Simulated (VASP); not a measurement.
CdSb2O4:

```
Cd Sb O
1.0
    -1.95957    1.95957    6.79508
     1.95957   -1.95957    6.79508
     1.95957    1.95957   -6.79508
Cd Sb O
1 2 4
Cartesian
  0.0000 0.0000 0.0000
  0.0000 0.0000 4.9046
  0.0000 0.0000 8.6856
  0.0000 1.9596 0.0000
  1.9596 0.0000 0.0000
  0.0000 0.0000 2.5308
  0.0000 0.0000 11.0593
```

The cell was built by a generator and needn't be a form met in nature.

```yaml
Program: VASP 6.6.1
Task: relaxation of cell and atoms
Functional: PBE
Potentials_or_basis: VASP PAW PBE potentials, release 64 (Cd, Sb, O)
Cutoff: 520 eV
k_mesh: 5 × 5 × 5
Occupations: gaussian, width 0.15 eV
Spin: no spin polarisation
```

At the start: pressure 4.1 GPa; volume 14.91 Å³/atom.

Question: Where does the relaxation end?

Answer: Over 18 steps the energy falls by 302.6 meV/atom and the volume is 16.14 Å³/atom (+8.3 %); space group I4/mmm (No. 139, to 0.05 Å).

The path:
| step | energy change (eV) | largest force (eV/Å) | pressure (GPa) | volume (Å³) |
| --- | --- | --- | --- | --- |
| 1 | 0.0000 | 1.7285 | 4.07 | 104.37 |
| 2 | -1.3042 | 1.3781 | -2.30 | 109.70 |
| 3 | 0.0131 | 10.3516 | 11.09 | 116.20 |
| 4 | -1.4681 | 1.4491 | -2.52 | 110.93 |
| 5 | -1.4763 | 3.3468 | 1.71 | 114.16 |
| 6 | -1.6075 | 1.1555 | -2.00 | 112.28 |
| 7 | -1.6241 | 1.3148 | -1.16 | 112.86 |
| 8 | -1.8588 | 1.8826 | 1.76 | 111.77 |
| 9 | -1.9188 | 2.5879 | 4.77 | 110.72 |
| 10 | -1.9875 | 2.0684 | 4.00 | 111.00 |
| 11 | -2.0837 | 0.5182 | 2.33 | 111.82 |
| 12 | -2.0840 | 0.4169 | 2.20 | 111.87 |
| 13 | -2.0984 | 0.3053 | 1.51 | 112.19 |
| 14 | -2.1117 | 0.2261 | -0.07 | 112.95 |
| 15 | -2.1117 | 0.2147 | 0.03 | 112.93 |
| 16 | -2.1129 | 0.1757 | -0.03 | 112.94 |
| 17 | -2.1156 | 0.1288 | 0.05 | 112.96 |
| 18 | -2.1184 | 0.0675 | 0.16 | 113.00 |

Final structure:
```
CELL_PARAMETERS angstrom
-2.20423 2.20423 5.81443
2.20423 -2.20423 5.81443
2.20423 2.20423 -5.81443
ATOMIC_POSITIONS crystal
Cd 0.00000 0.00000 0.00000
Sb 0.36733 0.36733 0.00000
Sb 0.63267 0.63267 0.00000
O 0.50000 0.00000 0.50000
O 0.00000 0.50000 0.50000
O 0.20322 0.20322 0.00000
O 0.79678 0.79678 0.00000
```

Caveat: the k mesh is coarse (spacing up to 0.45 Å⁻¹), so the values aren't converged; the relaxation stopped at a loose force limit of 0.08 eV/Å, so its end isn't a converged minimum.

The PBE cell relaxation behind this (7 atoms in its input) needed 10 min (wall time) on one MPI rank of Intel Xeon 6975P-C (Granite Rapids). Command: `mpirun -np 1 vasp_std > vasp.out`. The host was shared, so the time is rough.
